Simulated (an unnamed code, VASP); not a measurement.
# In2S in two plane-wave programs, part 2 of 2

Aim: how closely do two programs agree when they are given the same cell, functional and k mesh? The cell is generated by rule, not measured, and may not be a known phase. The cell is taken from a series of runs on this material, whose earlier steps may have relaxed, scaled, displaced or heated it; both programs get it as it stands.

VASP 6.6.1 and the unnamed code.

So far. Step 2 (VASP: single point, PBEsol, pair 1): The run ends at a pressure of -0.24 GPa, with forces up to 0.35 eV/Å. Step 3 (unnamed code: single point, PBEsol, pair 1): The run ends at a pressure of -0.23 GPa, with forces up to 0.36 eV/Å.

The structure was built from a prototype and need not be the compound's stable phase.

### 5. The unnamed code: single point, PBEsol, pair 2

Level of this step: the unnamed code beside VASP: Kohn-Sham DFT, plane waves, PBEsol (unnamed code).

With cell and atoms fixed, the geometry can't cause a difference; cores, projectors, grids and the points listed under the comparison can.

The cell is taken from a series of runs on this material, whose earlier steps may have relaxed, scaled, displaced or heated it; both programs get it as it stands.

File input.yaml:

```yaml
crystal:
  lattice:
    - [6.2898146533, 0.0, 0.0]
    - [0.0, 6.2898146533, 0.0]
    - [0.0, 0.0, 12.5796293066]
  atoms:
    - { symbol: S, position: [0.0, 0.0349771833, 0.5] }
    - { symbol: S, position: [0.0, -0.0349771833, 0.0] }
    - { symbol: S, position: [0.5349771833, 0.5, 0.25] }
    - { symbol: S, position: [0.4650228167, 0.5, 0.75] }
    - { symbol: In, position: [0.2476563266, 0.2523436734, 0.125] }
    - { symbol: In, position: [0.2523436734, 0.2476563266, 0.625] }
    - { symbol: In, position: [0.7476563266, 0.7523436734, 0.125] }
    - { symbol: In, position: [0.7523436734, 0.7476563266, 0.625] }
    - { symbol: In, position: [0.7476563266, 0.2476563266, 0.375] }
    - { symbol: In, position: [0.7523436734, 0.2523436734, 0.875] }
    - { symbol: In, position: [0.2476563266, 0.7476563266, 0.375] }
    - { symbol: In, position: [0.2523436734, 0.7523436734, 0.875] }
kpoints:
  mp_grid: { grid: [6, 6, 4] }
hamiltonian:
  xc: pbesol
scf:
  occupations: { method: methfessel_paxton, width: 0.2 }
output:
  forces: true
  stress: true
  eigenvalues: true
```

On the command line:

```sh
$ dft run input.yaml --threads 8 --pin off --max-ram 14336MiB --backend cpu --events-out ev --progress --plain --runs-dir out
```

Numbers of over 12 decimals in the logs are rounded to 6 here.

The program printed:

```text
[...]
Crystal: 12 atoms, lattice volume = 497.672 Å³
Basis set: ecut = 420 eV, 9863 PW (Γ), exchange–correlation on 90×90×180 points (8 copies of the dense FFT grid, shifted against one another)
Bands: 77, of which v1, the nominal top of the filled ones, is band 64 counted from 1 (63 counted from 0)
Symmetry: 8 space group operations
[...]
k-point 0: bands = [... 60 lower, 3.0517, 3.0994, 3.6737, 3.6754, 3.6754, 4.2027, 4.2027, 4.2469, ... 9 higher]
  k-point 1: bands = [... 60 lower, 3.0477, 3.2484, 3.3683, 3.7141, 3.8340, 3.9955, 4.1608, 4.2675, ... 9 higher]
  k-point 2: bands = [... 60 lower, 3.0797, 3.0797, 3.6430, 3.6430, 3.8293, 3.8293, 3.9884, 3.9884, ... 9 higher]
  k-point 29: bands = [... 60 lower, 3.2737, 3.2737, 3.5882, 3.5882, 4.1491, 4.1491, 4.2768, 4.2768, ... 9 higher]
[key lines of the parts left out:]
SCF converged after 10 iterations
Free energy (F): -47737.425141 eV
Fermi energy:    3.837366 eV
P = ⅓ Tr σ = -0.4617 GPa (-4.617 kbar)
```

The job ended after 16 s (8 threads of Arm Neoverse V2, shared host; peak memory 2.1 GiB).

The run ends at a pressure of -0.46 GPa, with forces up to 0.47 eV/Å.

### 6. VASP: single point, PBEsol, pair 2

The same cell, functional, mesh and smearing now go to VASP, with its own data sets.

File INCAR:

```
SYSTEM = In2S
PREC = Accurate
ENCUT = 500
EDIFF = 1E-06
NELM = 120
ISMEAR = 1
SIGMA = 0.2
LREAL = .FALSE.
ALGO = Normal
GGA = PS
NBANDS = 79
LORBIT = 11
LWAVE = .FALSE.
LCHARG = .FALSE.
ISIF = 2
LASPH = .TRUE.
GGA_COMPAT = .FALSE.
KPAR = 2
```

File POSCAR:

```
In2S
1.0
    6.2898146533      0.0000000000      0.0000000000
    0.0000000000      6.2898146533      0.0000000000
    0.0000000000      0.0000000000     12.5796293066
S In
4 8
Direct
    0.0000000000      0.0349771833      0.5000000000
    0.0000000000      0.9650228167      1.0000000000
    0.5349771833      0.5000000000      0.2500000000
    0.4650228167      0.5000000000      0.7500000000
    0.2476563266      0.2523436734      0.1250000000
    0.2523436734      0.2476563266      0.6250000000
    0.7476563266      0.7523436734      0.1250000000
    0.7523436734      0.7476563266      0.6250000000
    0.7476563266      0.2476563266      0.3750000000
    0.7523436734      0.2523436734      0.8750000000
    0.2476563266      0.7476563266      0.3750000000
    0.2523436734      0.7523436734      0.8750000000
```

File KPOINTS:

```
Automatic mesh
0
Gamma
6 6 4
0 0 0
```

The projector-augmented-wave data sets are S and In_d (PBE family, release 64).

On the command line:

```sh
$ mpirun -np 2 vasp_std
```

The program printed:

```text
[banner, memory and clock lines left out]
running    2 mpi-ranks, on    1 nodes
[...]
[... a notice as in an earlier step ...]

 LDA part: xc-table for (Slater+PW92), standard interpolation
 POSCAR, INCAR and KPOINTS ok, starting setup
[...]
entering main loop
       N       E                     dE             d eps       ncg     rms          rms(c)
DAV:   1     0.127946574392E+04    0.12795E+04   -0.54508E+04  4740   0.167E+03
DAV:   2     0.162392254870E+03   -0.11171E+04   -0.10858E+04  4756   0.448E+02
DAV:   4    -0.391341654368E+02   -0.19133E+02   -0.18273E+02  5696   0.574E+01
DAV:   5    -0.399909546388E+02   -0.85679E+00   -0.85363E+00  5731   0.118E+01    0.178E+01
[...]
DAV:  14    -0.359471050705E+02    0.17425E-04   -0.72665E-05  7006   0.438E-02    0.173E-02
DAV:  15    -0.359471059114E+02   -0.84089E-06   -0.17691E-05  5032   0.130E-02    0.975E-03
DAV:  16    -0.359471057125E+02    0.19892E-06   -0.11406E-06  3015   0.715E-03
   1 F= -.35947106E+02 E0= -.35944191E+02  d E =-.874464E-02
```

Parts of OUTCAR (step 6):

```text
  Total       -1.7417216     -1.7417216     -0.9939567      0.0000000      0.0000000      0.0000000
  in kB       -5.6071967     -5.6071967     -3.1998859      0.0000000      0.0000000      0.0000000
  external PRESSURE =      -4.8047598 kB  Pullay stress =       0.0000000 kB

 POSITION                                       TOTAL-FORCE (eV/Angst)
 -----------------------------------------------------------------------------------
      0.00000      0.22000      6.28981         0.000000      0.396415     -0.000000
      0.00000      6.06981      0.00000         0.000000     -0.396415     -0.000000
      3.36491      3.14491      3.14491         0.396415      0.000000      0.000000
      2.92491      3.14491      9.43472        -0.396415      0.000000     -0.000000
      1.55771      1.58719      1.57245        -0.078900      0.078900      0.000000
      1.58719      1.55771      7.86227         0.332756     -0.332756      0.000000
      4.70262      4.73210      1.57245        -0.332756      0.332756      0.000000
      4.73210      4.70262      7.86227         0.078900     -0.078900     -0.000000
      4.70262      1.55771      4.71736        -0.332756     -0.332756     -0.000000
      4.73210      1.58719     11.00718         0.078900      0.078900     -0.000000
      1.55771      4.70262      4.71736        -0.078900     -0.078900     -0.000000
      1.58719      4.73210     11.00718         0.332756      0.332756     -0.000000
 -----------------------------------------------------------------------------------
    total drift:                                0.000000     -0.000000      0.000000

  FREE ENERGIE OF THE ION-ELECTRON SYSTEM (eV)
  ---------------------------------------------------
  free  energy   TOTEN  =       -35.9471057125 eV

  energy  without entropy=      -35.9383610681  energy(sigma->0) =      -35.94419083

[... 2 parts as in an earlier step ...]

[... 1 further part left out ...]
[key lines of the parts left out:]
E-fermi :   2.4847
```

The run ends at a pressure of -0.48 GPa, with forces up to 0.47 eV/Å.

### 7. Comparison

Compared:

```tsv
quantity	unnamed code	VASP	difference
pressure (GPa)	-0.46	-0.48	+0.02
```

Forces on 7 of the 12 atoms, those with the largest forces and the largest differences (eV/Å; atoms numbered as in POSCAR):

```tsv
atom	unnamed code x, y, z	VASP x, y, z
S2	0.000, -0.397, 0.000	0.000, -0.396, 0.000
S3	0.397, 0.000, 0.000	0.396, 0.000, 0.000
S4	-0.397, 0.000, 0.000	-0.396, 0.000, 0.000
In6	0.335, -0.335, 0.000	0.333, -0.333, 0.000
In7	-0.335, 0.335, 0.000	-0.333, 0.333, 0.000
In9	-0.335, -0.335, 0.000	-0.333, -0.333, 0.000
In12	0.335, 0.335, 0.000	0.333, 0.333, 0.000
```

The forces differ by 1.1 meV/Å r.m.s., which is 0.5 % of the r.m.s. force of 0.208 eV/Å (both taken over all components).

### 8. VASP: single point, PBEsol, pair 3

A single point takes one fixed geometry, so differences don't come from the geometry; what else differs is listed under the comparison.

INCAR is that of step 6.

File POSCAR:

```
In2S
1.0
    6.2898146533      0.0000000000      0.0000000000
    0.0000000000      6.2898146533      0.0000000000
    0.0000000000      0.0000000000     12.5796293066
S In
4 8
Direct
    0.0000000000      0.0508759030      0.5000000000
    0.0000000000      0.9491240970      1.0000000000
    0.5508759030      0.5000000000      0.2500000000
    0.4491240970      0.5000000000      0.7500000000
    0.2465910206      0.2534089794      0.1250000000
    0.2534089794      0.2465910206      0.6250000000
    0.7465910206      0.7534089794      0.1250000000
    0.7534089794      0.7465910206      0.6250000000
    0.7465910206      0.2465910206      0.3750000000
    0.7534089794      0.2534089794      0.8750000000
    0.2465910206      0.7465910206      0.3750000000
    0.2534089794      0.7534089794      0.8750000000
```

KPOINTS is that of step 6.

On the command line:

```sh
$ mpirun -np 2 vasp_std
```

The program printed:

```text
[... set-up lines as in an earlier step ...]
 entering main loop
       N       E                     dE             d eps       ncg     rms          rms(c)
DAV:   1     0.127974354240E+04    0.12797E+04   -0.54471E+04  4740   0.166E+03
DAV:   2     0.163377379282E+03   -0.11164E+04   -0.10855E+04  4740   0.448E+02
DAV:   3    -0.193457245098E+02   -0.18272E+03   -0.17335E+03  5572   0.196E+02
DAV:   4    -0.388216764035E+02   -0.19476E+02   -0.18564E+02  5688   0.576E+01
[...]
DAV:  15    -0.361421334404E+02   -0.13721E-05   -0.36816E-06  4097   0.916E-03    0.127E-02
DAV:  16    -0.361421323336E+02    0.11068E-05   -0.87186E-07  2937   0.820E-03    0.256E-03
DAV:  17    -0.361421321794E+02    0.15422E-06   -0.59199E-07  2986   0.349E-03
   1 F= -.36142132E+02 E0= -.36137887E+02  d E =-.127345E-01
```

Parts of OUTCAR (step 8):

```text
  Total       -2.7460571     -2.7460571     -1.8063257      0.0000000      0.0000000      0.0000000
  in kB       -8.8404954     -8.8404954     -5.8151794      0.0000000      0.0000000      0.0000000
  external PRESSURE =      -7.8320567 kB  Pullay stress =       0.0000000 kB

 POSITION                                       TOTAL-FORCE (eV/Angst)
 -----------------------------------------------------------------------------------
      0.00000      0.32000      6.28981         0.000000      0.443514     -0.000000
      0.00000      5.96981      0.00000         0.000000     -0.443514     -0.000000
      3.46491      3.14491      3.14491         0.443514      0.000000     -0.000000
      2.82491      3.14491      9.43472        -0.443514      0.000000      0.000000
      1.55101      1.59390      1.57245        -0.052215      0.052215     -0.000000
      1.59390      1.55101      7.86227         0.472609     -0.472609     -0.000000
      4.69592      4.73880      1.57245        -0.472609      0.472609      0.000000
      4.73880      4.69592      7.86227         0.052215     -0.052215      0.000000
      4.69592      1.55101      4.71736        -0.472609     -0.472609     -0.000000
      4.73880      1.59390     11.00718         0.052215      0.052215     -0.000000
      1.55101      4.69592      4.71736        -0.052215     -0.052215     -0.000000
      1.59390      4.73880     11.00718         0.472609      0.472609     -0.000000
 -----------------------------------------------------------------------------------
    total drift:                                0.000000     -0.000000      0.000000

  FREE ENERGIE OF THE ION-ELECTRON SYSTEM (eV)
  ---------------------------------------------------
  free  energy   TOTEN  =       -36.1421321794 eV

  energy  without entropy=      -36.1293976470  energy(sigma->0) =      -36.13788734

[... 2 parts as in an earlier step ...]

[... 1 further part left out ...]
[key lines of the parts left out:]
E-fermi :   2.5757
```

The run ends at a pressure of -0.78 GPa, with forces up to 0.67 eV/Å.

### 9. The unnamed code: single point, PBEsol, pair 3

The same cell, functional, mesh and smearing now go to the unnamed code, which takes its cutoff from its data sets.

The cell is taken from a series of runs on this material, whose earlier steps may have relaxed, scaled, displaced or heated it; both programs get it as it stands.

File input.yaml:

```yaml
crystal:
  lattice:
    - [6.2898146533, 0.0, 0.0]
    - [0.0, 6.2898146533, 0.0]
    - [0.0, 0.0, 12.5796293066]
  atoms:
    - { symbol: S, position: [0.0, 0.050875903, 0.5] }
    - { symbol: S, position: [0.0, -0.050875903, 0.0] }
    - { symbol: S, position: [0.550875903, 0.5, 0.25] }
    - { symbol: S, position: [0.449124097, 0.5, 0.75] }
    - { symbol: In, position: [0.2465910206, 0.2534089794, 0.125] }
    - { symbol: In, position: [0.2534089794, 0.2465910206, 0.625] }
    - { symbol: In, position: [0.7465910206, 0.7534089794, 0.125] }
    - { symbol: In, position: [0.7534089794, 0.7465910206, 0.625] }
    - { symbol: In, position: [0.7465910206, 0.2465910206, 0.375] }
    - { symbol: In, position: [0.7534089794, 0.2534089794, 0.875] }
    - { symbol: In, position: [0.2465910206, 0.7465910206, 0.375] }
    - { symbol: In, position: [0.2534089794, 0.7534089794, 0.875] }
kpoints:
  mp_grid: { grid: [6, 6, 4] }
hamiltonian:
  xc: pbesol
scf:
  occupations: { method: methfessel_paxton, width: 0.2 }
output:
  forces: true
  stress: true
  eigenvalues: true
```

On the command line:

```sh
$ dft run input.yaml --threads 8 --pin off --max-ram 14336MiB --backend cpu --events-out ev --progress --plain --runs-dir out
```

The program printed:

```text
[...]
Crystal: 12 atoms, lattice volume = 497.672 Å³
Basis set: ecut = 420 eV, 9863 PW (Γ), exchange–correlation on 90×90×180 points (8 copies of the dense FFT grid, shifted against one another)
Bands: 77, of which v1, the nominal top of the filled ones, is band 64 counted from 1 (63 counted from 0)
Symmetry: 8 space group operations
[...]
k-point 0: bands = [... 60 lower, 2.8042, 3.1089, 3.5573, 3.5573, 3.7999, 4.2979, 4.2979, 4.5052, ... 9 higher]
  k-point 1: bands = [... 60 lower, 2.8031, 3.1990, 3.2546, 3.8372, 3.8578, 4.1054, 4.2800, 4.4006, ... 9 higher]
  k-point 2: bands = [... 60 lower, 2.8927, 2.8927, 3.6485, 3.6485, 3.9452, 3.9452, 4.1660, 4.1660, ... 9 higher]
  k-point 29: bands = [... 60 lower, 3.1752, 3.1752, 3.7421, 3.7421, 4.0578, 4.0578, 4.2408, 4.2408, ... 9 higher]
[key lines of the parts left out:]
SCF converged after 9 iterations
Free energy (F): -47737.620455 eV
Fermi energy:    3.927759 eV
P = ⅓ Tr σ = -0.7630 GPa (-7.630 kbar)
```

It took 15 s on 8 threads of Arm Neoverse V2, shared host; peak memory 2.1 GiB.

The run ends at a pressure of -0.76 GPa, with forces up to 0.67 eV/Å.

### 10. Comparison

Compared:

```tsv
quantity	unnamed code	VASP	difference
pressure (GPa)	-0.76	-0.78	+0.02
```

Forces on 7 of the 12 atoms, those with the largest forces and the largest differences (eV/Å; atoms numbered as in POSCAR):

```tsv
atom	unnamed code x, y, z	VASP x, y, z
S1	0.000, 0.444, 0.000	0.000, 0.444, 0.000
S3	0.444, 0.000, 0.000	0.444, 0.000, 0.000
S4	-0.444, 0.000, 0.000	-0.444, 0.000, 0.000
In6	0.474, -0.474, 0.000	0.473, -0.473, 0.000
In7	-0.474, 0.474, 0.000	-0.473, 0.473, 0.000
In9	-0.474, -0.474, 0.000	-0.473, -0.473, 0.000
In12	0.474, 0.474, 0.000	0.473, 0.473, 0.000
```

The forces differ by 0.9 meV/Å r.m.s., which is 0.3 % of the r.m.s. force of 0.269 eV/Å (both taken over all components).

### 11. What came out

```yaml
r_m_s_force_difference_single_point_pbesol_pair_1: 1.1 meV/Å
r_m_s_force_difference_single_point_pbesol_pair_2: 0.54 % of the r.m.s. force
r_m_s_force_difference_single_point_pbesol_pair_3: 0.33 % of the r.m.s. force
```

The r.m.s. force difference is 0.54 % of the r.m.s. force (single point, PBEsol, pair 2), within the 3 % picked in this series as the mark of a large difference. 1 further pair of this series is not shown here. Such differences can come from data sets, numerical settings and the points named under the comparisons, not from the functional's error against experiment.

[Lines on the potential files, build, host, timing and source positions are cut from VASP's logs without a mark.]

[Logs are printed without paths, hosts, clocks, repeated set-up lines and the standing remarks that a program may print on its own settings, such as how far it seeks lower states.]

[Hosts, paths, dates, database ids (printed as entryN), source tags and the programs' standing remarks are cut or masked in the printed files.]

[VASP runs that did not converge can be left out without a line of their own.]
